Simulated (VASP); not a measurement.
Input of a VASP 6.6.1 run:

The input POSCAR:

```
HfTe2
1.0
    3.8653399216      0.0000000000      0.0000000000
   -1.9326699608      3.3474825664      0.0000000000
    0.0000000000      0.0000000000     32.0000000000
Hf Te
1 2
Direct
    0.0000000000      0.0000000000      0.5000000000
    0.3333333333      0.6666666667      0.5579548331
    0.3333333333      0.6666666667      0.4420451669
```

File INCAR.step1:

```
SYSTEM = HfTe2
PREC = Accurate ; ENCUT = 520
EDIFF = 1E-6 ; ISMEAR = 0
SIGMA = 0.01 ; LREAL = .False.
LASPH = .True. ; NELM = 100
ALGO = Fast ; ISIF = 2
LWAVE = .False. ; LCHARG = .True.
LMAXMIX = 4 ; LDIPOL = .True.
IDIPOL = 3 ; DIPOL = 0.5 0.5 0.500
GGA = PE ; IVDW = 12
NBANDS = 18
```

File KPOINTS.step1:

```
regular mesh
0
Gamma
  12 12 1
  0 0 0
```

The input INCAR.step2:

```
SYSTEM = HfTe2
PREC = Accurate ; ENCUT = 520
EDIFF = 1E-6 ; ISMEAR = -5
SIGMA = 0.01 ; LREAL = .False.
LASPH = .True. ; NELM = 100
ALGO = Fast ; ISIF = 2
LWAVE = .False. ; LCHARG = .False.
LMAXMIX = 4 ; LDIPOL = .True.
IDIPOL = 3 ; DIPOL = 0.5 0.5 0.500
GGA = PE ; IVDW = 12
LORBIT = 11 ; NEDOS = 1001
ICHARG = 11
```

Contents of KPOINTS.step2:

```
regular mesh
0
Gamma
  18 18 1
  0 0 0
```

Potentials or basis: VASP PAW PBE potentials, release 64 (Hf_pv, Te).

Command:

```sh
$ cat potpaw_PBE.64/Hf_pv/POTCAR potpaw_PBE.64/Te/POTCAR > POTCAR
$ cp INCAR.step1 INCAR
$ cp KPOINTS.step1 KPOINTS
$ mpirun -np 1 vasp_std > vasp.out
$ cp INCAR.step2 INCAR
$ cp KPOINTS.step2 KPOINTS
$ mpirun -np 1 vasp_std > vasp.out
```

(1) Estimate the dispersion energy per atom.

Results:

(1) -0.305 eV.

Run time: the VASP run behind this (3 atoms in its input) took 7.8 min (wall time) on one MPI rank of Intel Xeon Platinum 8259CL (Skylake/Cascade Lake). The host was shared with other jobs.
